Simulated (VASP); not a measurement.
**KLaS2 (space group R-3m): computed properties**

Calculation: r2SCAN meta-GGA, VASP's PBE PAW potentials (set 64) (plane waves; VASP).

| Quantity | Result |
|---|---|
| space group | R-3m (166) |
| cell | a = b = 4.291 Å, c = 21.908 Å, α = β = 90.00°, γ = 120.00° |
| volume per atom | 29.11 Å³/atom |
| band gap (over mesh and band path) | 3.02 eV |
| smallest direct gap (over mesh and band path) | 3.27 eV |
| band-edge character | indirect, Γ to F |
| density | 3.45 g/cm³ |

```cif
data_K3La3S6
_chemical_formula_sum 'K3 La3 S6'
_space_group_name_H-M_alt 'R-3m :H'
_space_group_IT_number 166
_space_group_name_Hall '-R 3 2"'
_cell_length_a 4.29102
_cell_length_b 4.29102
_cell_length_c 21.90778
_cell_angle_alpha 90.000
_cell_angle_beta 90.000
_cell_angle_gamma 120.000
loop_
_atom_site_label
_atom_site_type_symbol
_atom_site_symmetry_multiplicity
_atom_site_Wyckoff_symbol
_atom_site_fract_x
_atom_site_fract_y
_atom_site_fract_z
_atom_site_occupancy
K1 K 3 b 0.00000 0.00000 0.50000 1
La1 La 3 a 0.00000 0.00000 0.00000 1
S1 S 6 c 0.00000 0.00000 0.26325 1
```
(The calculation used a cell of 4 atoms; values per cell refer to that cell.)

The structure comes from a computed database's KLaS2 entry (R-3m); how it stands against other phases isn't given here. It was relaxed first. Symmetry was kept, so distortions that lower it aren't found.
